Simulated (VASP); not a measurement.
Calculation: PBE GGA, VASP's PBE PAW potentials (set 64) (plane waves; VASP 6.6.1).

VASP ran on this input.

### INCAR
```
SYSTEM=PbS
PREC=Accurate; ENCUT=500; LREAL=.False.
LASPH=.True.
EDIFF=1E-6; NELM=100; ALGO=Normal
LMAXMIX=4
ISMEAR=0; SIGMA=0.05
GGA=PE
IBRION=2; NSW=40; ISIF=3
EDIFFG=-0.02; PSTRESS=50
LWAVE=.False.; LCHARG=.False.
```

### KPOINTS
```
Automatic mesh
0
Gamma
8 8 8
0 0 0
```

File POSCAR:
```
PbS
1
   -0.0000000000     2.9246345179     2.9246345179
    2.9246345179     0.0000000000     2.9246345179
    2.9246345179     2.9246345179    -0.0000000000
Pb S
1 1
Direct
  0.0000000000   0.0000000000   0.0000000000
  0.5000000000   0.5000000000   0.5000000000
```

POTCAR, in this order: Pb_d S (PBE.64 set). Program: vasp_std.

Unless said otherwise, spin-orbit coupling is left out, though it shifts the bands of the heavy elements here.

Question: Predict the energy per atom (σ→0), band gap (on the k-mesh).

Answer: 
```json
{
  "energy per atom (σ→0)": "-4.354 eV/atom",
  "band gap (on the k-mesh)": "0.20 eV"
}
```

**OSZICAR**
```
...
DAV:   6    -0.870512874041E+01    0.45195E+00   -0.13415E+00  1224   0.967E+00    0.354E+00
DAV:   7    -0.870466304757E+01    0.46569E-03   -0.15178E-01   876   0.229E+00    0.193E+00
DAV:   8    -0.870798988881E+01   -0.33268E-02   -0.14668E-02   902   0.162E+00    0.146E-01
DAV:   9    -0.870776914064E+01    0.22075E-03   -0.26574E-03  1280   0.563E-01    0.910E-02
DAV:  10    -0.870790047148E+01   -0.13133E-03   -0.28561E-04   866   0.133E-01    0.410E-02
DAV:  11    -0.870791101348E+01   -0.10542E-04   -0.86047E-05  1080   0.116E-01    0.209E-02
DAV:  12    -0.870791189573E+01   -0.88224E-06   -0.51704E-06  1016   0.214E-02
   1 F= -.71465477E+01 E0= -.71465436E+01  d E =-.714655E+01
```

The compound is PbS in the rock salt structure. It was relaxed first under an external pressure of 5 GPa, held in this structure, though real PbS changes to another phase under such pressure. F and E0 in the last line of OSZICAR include the PV term of PSTRESS; the energy per atom doesn't.
